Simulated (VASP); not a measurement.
A cell of SnS₂ (1T layered) near equilibrium:

```xyz
3
Lattice="1.8511 -3.2061 0.0000 1.8511 3.2061 0.0000 0.0000 0.0000 6.5574" Properties=species:S:1:pos:R:3 pbc="T T T"
Sn     3.7021     0.0000     0.0000
S      1.8511     1.0687     1.4774
S      1.8511    -1.0687     5.0800
```

Computed with PBE GGA, VASP's PBE PAW potentials (set 64) (plane waves; VASP 6.6.1).

Without a dispersion term in the relaxation, distances and binding between the weakly bound layers, chains or molecules are unreliable, and so is what depends on them. Unless said otherwise, spin-orbit coupling is left out, though it shifts the bands of the heavy elements here.

```json
[
 {"run": "as it is", "ΔE (meV/atom)": "0.0", "σxx": "0.03", "σyy": "0.03", "σzz": "0.10", "largest shear component, with its sign (GPa)": "0.00", "gap (eV)": "1.53"},
 {"run": "after one change", "ΔE (meV/atom)": "11.8", "σxx": "3.71", "σyy": "3.71", "σzz": "1.94", "largest shear component, with its sign (GPa)": "0.00", "gap (eV)": "1.56"}
]
```
Stress is in GPa, positive when the cell is compressed; gaps are those on the k-mesh, and 0.00 means metallic.

Q: Name the change that produced these shifts.
A. uniaxial strain of +3.0 % along x
B. biaxial strain of -2.0 % in the xy plane
C. biaxial strain of +0.5 % in the xz plane with the ions relaxed
D. isotropic strain of +4.0 %

A: B, biaxial strain of -2.0 % in the xy plane

The compound is SnS2 in the 1T layered structure.
